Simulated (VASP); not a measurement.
# 1T-PbI2 monolayer and its bilayer

Aim: relax 1T-PbI2 monolayer, place its levels against the vacuum, then find how two sheets stack and bind.

Calculated with VASP 6.6.1; PBE with D3(BJ); plane waves and PAW (Pb, I), in the first sound run; inputs show where later runs differ.

## 1. Starting point

The cell holds 3 atoms: 1 Pb and 2 I. Cell: a = 4.660 Å, b = 4.660 Å, c = 22.000 Å, α = 90.0°, β = 90.0°, γ = 120.0°. Vacuum lies along c.

Coordinates:

```xyz
3
Lattice="4.6600 0.0000 0.0000 -2.3300 4.0357 0.0000 0.0000 0.0000 22.0000" Properties=species:S:1:pos:R:3
Pb    0.0000    0.0000   11.0000
I     0.0000    2.6905    9.2000
I     2.3300    1.3452   12.8000
```

## 2. Relaxing the monolayer

The sheet's cell relaxes in its plane with the atoms, while the vacuum is kept.

File INCAR:

```
SYSTEM = PbI2
PREC = Normal
ENCUT = 350
EDIFF = 1E-06
NELM = 120
ISMEAR = 0
SIGMA = 0.03
LREAL = .FALSE.
ALGO = Normal
GGA = PE
IVDW = 12
NBANDS = 15
LORBIT = 11
LWAVE = .FALSE.
LCHARG = .FALSE.
KPAR = 4
IBRION = 2
NSW = 50
ISIF = 3
EDIFFG = -0.015
POTIM = 0.4
IDIPOL = 3
LDIPOL = .TRUE.
DIPOL = 0.5 0.5 0.5
LATTICE_CONSTRAINTS = .TRUE. .TRUE. .FALSE.
```

File POSCAR:

```
PbI2
1.0
    4.6600000000      0.0000000000      0.0000000000
   -2.3300000000      4.0356783816      0.0000000000
    0.0000000000      0.0000000000     22.0000000000
Pb I
1 2
Direct
    0.0000000000      0.0000000000      0.5000000000
    0.3333333333      0.6666666667      0.4181818182
    0.6666666667      0.3333333333      0.5818181818
```

File KPOINTS:

```
Automatic mesh
0
Gamma
9 9 1
0 0 0
```

Potentials, in the order of the species: Pb and I (PBE family, release 64).

Started as:

```sh
mpirun -np 4 vasp_std
```

Log:

```text
[banner, memory and clock lines left out]
running    4 mpi-ranks, on    1 nodes
 distrk:  each k-point on    1 cores,    4 groups
 distr:  one band on    1 cores,    1 groups

 POSCAR found type information on POSCAR PbI
 POSCAR found :  2 types and       3 ions
 LDA part: xc-table for (Slater+PW92), standard interpolation
 POSCAR, INCAR and KPOINTS ok, starting setup
 FFT: planning ... GRIDC
 FFT: planning ... GRID_SOFT
 FFT: planning ... GRID
 WAVECAR not read
 entering main loop
       N       E                     dE             d eps       ncg     rms          rms(c)
DAV:   1     0.109519618953E+03    0.10952E+03   -0.41013E+03   360   0.585E+02
DAV:   2     0.582719854044E+01   -0.10369E+03   -0.98731E+02   612   0.114E+02
DAV:   3    -0.841727791381E+01   -0.14244E+02   -0.14165E+02   416   0.533E+01
DAV:   4    -0.881265236639E+01   -0.39537E+00   -0.39508E+00   489   0.114E+01
DAV:   5    -0.882321512389E+01   -0.10563E-01   -0.10562E-01   529   0.209E+00    0.799E+00
DAV:   6    -0.862636138600E+01    0.19685E+00   -0.22586E-01   514   0.255E+00    0.517E+00
DAV:   7    -0.863486591123E+01   -0.85045E-02   -0.27062E-01   437   0.248E+00    0.127E+00
DAV:   8    -0.862337830795E+01    0.11488E-01   -0.33647E-02   416   0.103E+00    0.121E+00
DAV:   9    -0.862293393047E+01    0.44438E-03   -0.36344E-03   500   0.289E-01    0.402E-01
DAV:  10    -0.862144255289E+01    0.14914E-02   -0.32231E-03   479   0.292E-01    0.861E-02
DAV:  11    -0.862159051221E+01   -0.14796E-03   -0.56414E-04   479   0.118E-01    0.222E-01
DAV:  12    -0.862161043391E+01   -0.19922E-04   -0.88251E-06   525   0.194E-02    0.127E-01
DAV:  13    -0.862168311785E+01   -0.72684E-04   -0.18303E-05   451   0.221E-02    0.327E-02
DAV:  14    -0.862169936533E+01   -0.16247E-04   -0.29567E-06   500   0.101E-02    0.178E-02
DAV:  15    -0.862176787592E+01   -0.68511E-04   -0.67145E-06   430   0.109E-02    0.279E-02
DAV:  16    -0.862179141709E+01   -0.23541E-04   -0.14395E-06   440   0.458E-03    0.235E-02
DAV:  17    -0.862180611773E+01   -0.14701E-04   -0.10219E-06   402   0.386E-03    0.704E-03
DAV:  18    -0.862181554522E+01   -0.94275E-05   -0.55047E-07   371   0.264E-03    0.178E-03
DAV:  19    -0.862181845219E+01   -0.29070E-05   -0.11493E-07   355   0.124E-03    0.286E-03
DAV:  20    -0.862181971406E+01   -0.12619E-05   -0.38928E-08   320   0.824E-04    0.131E-03
DAV:  21    -0.862182004320E+01   -0.32914E-06   -0.10719E-08   369   0.397E-04
   1 F= -.92527719E+01 E0= -.92527719E+01  d E =-.925277E+01
 curvature:   0.00 expect dE= 0.000E+00 dE for cont linesearch  0.000E+00
 trial: gam= 0.00000 g(F)=  0.118E-02 g(S)=  0.123E-02 ort = 0.000E+00 (trialstep = 0.100E+01)
 search vector abs. value=  0.241E-02
 bond charge predicted
       N       E                     dE             d eps       ncg     rms          rms(c)
DAV:   1    -0.862297532316E+01   -0.11556E-02   -0.84849E-02   360   0.134E+00    0.260E-01
DAV:   2    -0.862103679917E+01    0.19385E-02   -0.39623E-03   458   0.358E-01    0.117E-01
DAV:   3    -0.862062531374E+01    0.41149E-03   -0.95408E-04   430   0.141E-01    0.517E-02
DAV:   4    -0.862057306919E+01    0.52245E-04   -0.57463E-05   525   0.415E-02    0.554E-02
DAV:   5    -0.862054596173E+01    0.27107E-04   -0.38049E-05   451   0.281E-02    0.263E-02
DAV:   6    -0.862054442223E+01    0.15395E-05   -0.49226E-06   472   0.109E-02    0.227E-02
DAV:   7    -0.862054494328E+01   -0.52105E-06   -0.10455E-06   334   0.636E-03
   2 F= -.92550025E+01 E0= -.92550025E+01  d E =-.223061E-02
[... from here on, the cycles between the ionic steps are left out ...]
   3 F= -.92594095E+01 E0= -.92594095E+01  d E =-.663760E-02
   4 F= -.92574580E+01 E0= -.92574580E+01  d E =-.468618E-02
   5 F= -.92604041E+01 E0= -.92604041E+01  d E =-.763229E-02
   6 F= -.92618747E+01 E0= -.92618747E+01  d E =-.147053E-02
   7 F= -.92656803E+01 E0= -.92656803E+01  d E =-.527616E-02
   8 F= -.92705806E+01 E0= -.92705806E+01  d E =-.101764E-01
   9 F= -.92695478E+01 E0= -.92695478E+01  d E =-.914367E-02
 curvature:   4.42 expect dE= 0.321E-02 dE for cont linesearch  0.166E-02
 ZBRENT: bracketing found
 ZBRENT: interpolating
 opt :   4.0896  next Energy=    -9.271912 (dE=-0.115E-01)
 bond charge predicted
       N       E                     dE             d eps       ncg     rms          rms(c)
DAV:   1    -0.861505356383E+01   -0.28372E-02   -0.18765E+00   360   0.646E+00    0.496E-01
DAV:   2    -0.861769977294E+01   -0.26462E-02   -0.70790E-02   374   0.152E+00    0.349E-01
DAV:   3    -0.861674431760E+01    0.95546E-03   -0.17141E-03   486   0.258E-01    0.227E-01
DAV:   4    -0.861601597382E+01    0.72834E-03   -0.87834E-04   451   0.136E-01    0.790E-02
DAV:   5    -0.861589271672E+01    0.12326E-03   -0.25262E-04   472   0.746E-02    0.544E-02
DAV:   6    -0.861589870124E+01   -0.59845E-05   -0.19109E-05   540   0.249E-02    0.190E-02
DAV:   7    -0.861589010587E+01    0.85954E-05   -0.38345E-05   444   0.283E-02    0.612E-03
DAV:   8    -0.861589035640E+01   -0.25053E-06   -0.17683E-06   423   0.782E-03
  10 F= -.92719456E+01 E0= -.92719456E+01  d E =-.115414E-01
 curvature:  -3.54 expect dE=-0.847E-04 dE for cont linesearch -0.687E-06
 trial: gam=-0.05337 g(F)=  0.212E-05 g(S)=  0.218E-04 ort = 0.595E-04 (trialstep = 0.103E+01)
 search vector abs. value=  0.696E-04
 reached required accuracy - stopping structural energy minimisation
```

The job ended after 54 s (4 MPI ranks of Intel Xeon 6975P-C (Granite Rapids), shared host; peak memory 1.1 GiB).

Lines that name or quote the potential files are left out of all logs, and their timing lines are given in words.

Parts of OUTCAR (step 2):

```text
ion  position               nearest neighbor table
   1  0.000  0.000  0.500-   2 3.24   3 3.24   2 3.24   3 3.24   3 3.24   2 3.24
   2  0.333  0.667  0.418-   1 3.24   1 3.24   1 3.24
   3  0.667  0.333  0.582-   1 3.24   1 3.24   1 3.24

  LATTYP: Found a hexagonal cell.
 ALAT       =     4.6600000000
 C/A-ratio  =     4.7210300429

 Subroutine GETGRP returns: Found 12 space group operations
 (whereof 12 operations were pure point group operations)

The static configuration has the point symmetry D_3d.

 Found     12 irreducible k-points:

   k-points           NKPTS =     12   k-points in BZ     NKDIM =     12   number of bands    NBANDS=     15

   dimension x,y,z NGX =    24 NGY =   24 NGZ =  108
   dimension x,y,z NGXF=    48 NGYF=   48 NGZF=  216

   ENCUT  =  350.0 eV  25.72 Ry    5.07 a.u.   7.11  7.11 33.56*2*pi/ulx,y,z

   NELECT =      18.0000    total number of electrons

 k-points in reciprocal lattice and weights: Automatic mesh
   0.00000000  0.00000000  0.00000000       0.012
   0.11111111 -0.00000000  0.00000000       0.074
   0.22222222 -0.00000000  0.00000000       0.074
   0.33333333 -0.00000000  0.00000000       0.074
   0.44444444 -0.00000000  0.00000000       0.074
   0.11111111  0.11111111  0.00000000       0.074
   0.22222222  0.11111111  0.00000000       0.148
   0.33333333  0.11111111  0.00000000       0.148
   0.44444444  0.11111111  0.00000000       0.074
   0.22222222  0.22222222  0.00000000       0.074
   0.33333333  0.22222222  0.00000000       0.148
   0.33333333  0.33333333  0.00000000       0.025

 Edisp (eV)   -0.65733

 dipolmoment           0.000000      0.000000      0.000000 electrons x Angstroem

 average (electrostatic) potential at core
       1 -50.5118       2 -98.3662       3 -98.3662

 E-fermi :  -3.4930

 k-point     1 :       0.0000    0.0000    0.0000
  band No.  band energies     occupation
    ...
      5      -4.4528      2.00000
      6      -4.4528      2.00000
      7      -4.2239      2.00000
      8      -4.2239      2.00000
      9      -4.0591      2.00000
     10      -1.1019      0.00000
     11      -0.1806      0.00000
     12      -0.1806      0.00000
     13       1.9951      0.00000
     14       2.2303      0.00000
    ...

 k-point     2 :       0.1111   -0.0000    0.0000
  band No.  band energies     occupation
    ...
      5      -4.8464      2.00000
      6      -4.6117      2.00000
      7      -4.5186      2.00000
      8      -4.2048      2.00000
      9      -3.7640      2.00000
     10      -0.7643      0.00000
     11      -0.2452      0.00000
     12      -0.0693      0.00000
     13       2.2257      0.00000
     14       2.2903      0.00000
    ...

 k-point     3 :       0.2222   -0.0000    0.0000
  band No.  band energies     occupation
    ...
      5      -5.1171      2.00000
      6      -4.9004      2.00000
      7      -4.6894      2.00000
      8      -4.2429      2.00000
      9      -3.7653      2.00000
     10      -0.5722      0.00000
     11       0.1522      0.00000
     12       0.1987      0.00000
     13       2.3946      0.00000
     14       2.6399      0.00000
    ...

 Edisp (eV)   -0.65606

  Total       0.02912     0.02912    -0.00036     0.00000     0.00000    -0.00000
  in kB       0.11907     0.11907    -0.00145     0.00000     0.00000    -0.00000
  external pressure =        0.08 kB  Pullay stress =        0.00 kB

  energy-cutoff  :      350.00
  volume of cell :      391.89
      direct lattice vectors                 reciprocal lattice vectors
     4.535316754 -0.000000000  0.000000000     0.220491766  0.127300980  0.000000000
    -2.267658377  3.927699524  0.000000000     0.000000000  0.254601961  0.000000000
     0.000000000  0.000000000 22.000000000     0.000000000  0.000000000  0.045454545

 POSITION                                       TOTAL-FORCE (eV/Angst)
 -----------------------------------------------------------------------------------
      0.00000      0.00000     11.00000         0.000000      0.000000      0.000000
     -0.00000      2.61847      9.09507         0.000000      0.000000     -0.005240
      2.26766      1.30923     12.90493        -0.000000      0.000000      0.005240
 -----------------------------------------------------------------------------------
    total drift:                                0.000000      0.000000      0.000000

  FREE ENERGIE OF THE ION-ELECTRON SYSTEM (eV)
  ---------------------------------------------------
  free  energy   TOTEN  =        -9.2719455540 eV

  energy  without entropy=       -9.2719455540  energy(sigma->0) =       -9.27194555

 reached required accuracy - stopping structural energy minimisation

 vacuum level on the upper side and lower side of the slab         2.617         2.617

 total charge
# of ion       s       p       d       tot
------------------------------------------
    1        1.821   0.896   0.105   2.823
    2        1.513   2.770   0.010   4.293
    3        1.513   2.770   0.010   4.293
--------------------------------------------------
tot          4.847   6.437   0.125  11.409

[... 3 further parts left out ...]
```

CONTCAR:

```
PbI2
   1.00000000000000
     4.5353167544424995   -0.0000000000000000    0.0000000000000000
    -2.2676583772212497    3.9276995235237906    0.0000000000000000
     0.0000000000000000    0.0000000000000000   22.0000000000000000
  Pb              I
     1     2
Direct
     0.0000000000000000    0.0000000000000000    0.5000000000000000
     0.3333333332999970    0.6666666667000030    0.4134121225402260
     0.6666666667000030    0.3333333332999970    0.5865878774597739
```

The gap is read on the k-mesh alone, so it is an upper bound where the band edges lie off the mesh. The data set Pb keeps the semicore shell frozen, which is cheaper and a little less accurate. The run keeps the 12 symmetry operations of its start, so it cannot find a distortion of lower symmetry.

The steps of the relaxation:

| step | energy less that of the first step (eV) | largest force (eV/Å) | pressure (GPa) | volume (Å³) |
| --- | --- | --- | --- | --- |
| 1 | 0.0000 | 0.1238 | 0.00 | 413.74 |
| 2 | -0.0022 | 0.1350 | 0.03 | 411.41 |
| 3 | -0.0066 | 0.1673 | 0.11 | 404.48 |
| 4 | -0.0047 | 0.2358 | 0.30 | 390.79 |
| 5 | -0.0076 | 0.1926 | 0.18 | 399.30 |
| 6 | -0.0091 | 0.1803 | 0.16 | 398.81 |
| 7 | -0.0129 | 0.1425 | 0.13 | 397.33 |
| 8 | -0.0178 | 0.0679 | 0.07 | 394.39 |
| 9 | -0.0168 | 0.0824 | -0.07 | 388.52 |
| 10 | -0.0192 | 0.0052 | 0.01 | 391.89 |

| cell as run | before | after | change |
| --- | --- | --- | --- |
| a (Å) | 4.660 | 4.535 | -2.7 % |
| b (Å) | 4.660 | 4.535 | -2.7 % |

The atoms that moved most (Å, along periodic axes as changes of fractional coordinates times the final cell, across vacuum about the mean position):

| atom | dx | dy | dz | length |
| --- | --- | --- | --- | --- |
| I2 | 0.000 | 0.000 | -0.105 | 0.105 |
| I3 | 0.000 | 0.000 | 0.105 | 0.105 |

The relaxed structure:

```xyz
3
Lattice="4.5353 0.0000 0.0000 -2.2677 3.9277 0.0000 0.0000 0.0000 22.0000" Properties=species:S:1:pos:R:3
Pb    0.0000    0.0000   11.0000
I     0.0000    2.6185    9.0951
I     2.2677    1.3092   12.9049
```

This step gave:

```yaml
electronic_cycles: 101
electrons: 18
free_energy_toten: -9.272 eV
fermi_energy: -3.493 eV
metallic: no
dipole_moment: 0, 0, 0 e·Å
gap_on_the_k_mesh: 2.584 eV
least_direct_gap_on_the_k_mesh: 2.957 eV
```

The run ended after 10 ionic steps, 0.019 eV below its first step, once forces and stress met EDIFFG = -0.015.

## 3. A second relaxation

The plane waves were chosen for the start cell, so the relaxation is repeated from its end.

Edit INCAR of step 2 so:

```diff
@@ -17,3 +17,3 @@
 IBRION = 2
-NSW = 50
+NSW = 30
 ISIF = 3
```

File POSCAR:

```
PbI2
1.0
    4.5353167544      0.0000000000      0.0000000000
   -2.2676583772      3.9276995235      0.0000000000
    0.0000000000      0.0000000000     22.0000000000
Pb I
1 2
Direct
    0.0000000000      0.0000000000      0.5000000000
    0.3333333333      0.6666666667      0.4134121225
    0.6666666667      0.3333333333      0.5865878775
```

KPOINTS is that of step 2.

Started as:

```sh
mpirun -np 4 vasp_std
```

Log:

```text
[... set-up lines as in an earlier step ...]
 entering main loop
       N       E                     dE             d eps       ncg     rms          rms(c)
DAV:   1     0.111905274110E+03    0.11191E+03   -0.42424E+03   360   0.595E+02
DAV:   2     0.599956526796E+01   -0.10591E+03   -0.10172E+03   585   0.117E+02
DAV:   3    -0.837271991269E+01   -0.14372E+02   -0.14294E+02   430   0.532E+01
DAV:   4    -0.880101375230E+01   -0.42829E+00   -0.42794E+00   503   0.117E+01
DAV:   5    -0.881078477699E+01   -0.97710E-02   -0.97709E-02   537   0.199E+00    0.806E+00
DAV:   6    -0.861796593696E+01    0.19282E+00   -0.22242E-01   507   0.256E+00    0.522E+00
DAV:   7    -0.862797248632E+01   -0.10007E-01   -0.25982E-01   430   0.243E+00    0.127E+00
DAV:   8    -0.861674853085E+01    0.11224E-01   -0.32197E-02   437   0.102E+00    0.118E+00
DAV:   9    -0.861609757975E+01    0.65095E-03   -0.41311E-03   507   0.300E-01    0.362E-01
DAV:  10    -0.861499417887E+01    0.11034E-02   -0.24926E-03   493   0.259E-01    0.846E-02
DAV:  11    -0.861510815813E+01   -0.11398E-03   -0.46374E-04   486   0.108E-01    0.173E-01
DAV:  12    -0.861511641039E+01   -0.82523E-05   -0.75628E-06   508   0.176E-02    0.102E-01
DAV:  13    -0.861515483621E+01   -0.38426E-04   -0.81795E-06   472   0.148E-02    0.333E-02
DAV:  14    -0.861518166059E+01   -0.26824E-04   -0.27698E-06   434   0.963E-03    0.951E-03
DAV:  15    -0.861520946729E+01   -0.27807E-04   -0.11838E-06   388   0.538E-03    0.189E-02
DAV:  16    -0.861524227536E+01   -0.32808E-04   -0.17651E-06   406   0.493E-03    0.191E-02
DAV:  17    -0.861525292587E+01   -0.10651E-04   -0.45137E-07   376   0.282E-03    0.447E-03
DAV:  18    -0.861526365595E+01   -0.10730E-04   -0.48486E-07   364   0.235E-03    0.428E-03
DAV:  19    -0.861526747433E+01   -0.38184E-05   -0.11875E-07   355   0.115E-03    0.320E-03
DAV:  20    -0.861526811591E+01   -0.64158E-06   -0.15176E-08   348   0.524E-04
   1 F= -.92713233E+01 E0= -.92713233E+01  d E =-.927132E+01
 curvature:   0.00 expect dE= 0.000E+00 dE for cont linesearch  0.000E+00
 trial: gam= 0.00000 g(F)=  0.210E-05 g(S)=  0.206E-04 ort = 0.000E+00 (trialstep = 0.100E+01)
 search vector abs. value=  0.227E-04
 reached required accuracy - stopping structural energy minimisation
```

Elapsed: 9.8 s, on 4 MPI ranks; peak memory 1 GiB.

OUTCAR, selected parts (step 3):

```text
  LATTYP: Found a hexagonal cell.
 ALAT       =     4.5353167544
 C/A-ratio  =     4.8508188493

The static configuration has the point symmetry D_3d.

 Found     12 irreducible k-points:

   ENCUT  =  350.0 eV  25.72 Ry    5.07 a.u.   6.92  6.92 33.56*2*pi/ulx,y,z

   NELECT =      18.0000    total number of electrons

 E-fermi :  -3.4948

 k-point     1 :       0.0000    0.0000    0.0000
  band No.  band energies     occupation
    ...
      5      -4.4542      2.00000
      6      -4.4542      2.00000
      7      -4.2252      2.00000
      8      -4.2252      2.00000
      9      -4.0605      2.00000
     10      -1.1032      0.00000
     11      -0.1821      0.00000
     12      -0.1821      0.00000
     13       1.9890      0.00000
     14       2.2250      0.00000
    ...

 k-point     2 :       0.1111    0.0000    0.0000
  band No.  band energies     occupation
    ...
      5      -4.8478      2.00000
      6      -4.6131      2.00000
      7      -4.5200      2.00000
      8      -4.2061      2.00000
      9      -3.7654      2.00000
     10      -0.7656      0.00000
     11      -0.2467      0.00000
     12      -0.0708      0.00000
     13       2.2179      0.00000
     14       2.2849      0.00000
    ...

 Edisp (eV)   -0.65606

  Total       0.02830     0.02830     0.00207     0.00000     0.00000    -0.00000
  in kB       0.11570     0.11570     0.00847     0.00000     0.00000    -0.00000
  external pressure =        0.08 kB  Pullay stress =        0.00 kB

  energy-cutoff  :      350.00
  volume of cell :      391.89
      direct lattice vectors                 reciprocal lattice vectors
     4.535316754  0.000000000  0.000000000     0.220491766  0.127300980  0.000000000
    -2.267658377  3.927699523  0.000000000     0.000000000  0.254601961  0.000000000
     0.000000000  0.000000000 22.000000000     0.000000000  0.000000000  0.045454545

 POSITION                                       TOTAL-FORCE (eV/Angst)
 -----------------------------------------------------------------------------------
      0.00000      0.00000     11.00000         0.000000      0.000000     -0.000000
     -0.00000      2.61847      9.09507         0.000000     -0.000000     -0.005210
      2.26766      1.30923     12.90493        -0.000000      0.000000      0.005210
 -----------------------------------------------------------------------------------
    total drift:                                0.000000     -0.000000      0.000000

  FREE ENERGIE OF THE ION-ELECTRON SYSTEM (eV)
  ---------------------------------------------------
  free  energy   TOTEN  =        -9.2713233134 eV

  energy  without entropy=       -9.2713233134  energy(sigma->0) =       -9.27132331

 vacuum level on the upper side and lower side of the slab         2.518         2.518

[... 6 parts as in an earlier step ...]

[... 7 further parts left out ...]
```

Little changed from the start: no atom moved by 0.005 Å and no cell edge by 0.1 %.

Numbers from this step:

```
electronic cycles   : 20
free energy (TOTEN) : -9.271 eV
Fermi energy        : -3.495 eV
```

The start already met the threshold, so nothing moved.

(Part 1 of 5 ends here.)

[Lines on the potential files, build, host, timing and source positions are cut from VASP's logs without a mark.]

[Logs are printed without paths, hosts, clocks, repeated set-up lines and the standing remarks that a program may print on its own settings, such as how far it seeks lower states.]

[Hosts, paths, dates, database ids (printed as entryN), source tags and the programs' standing remarks are cut or masked in the printed files.]

[Runs that stopped without an error message from VASP are left out.]

[In band tables of VASP the shares of atoms and orbitals are scaled to a sum of 1 inside the atoms' spheres.]
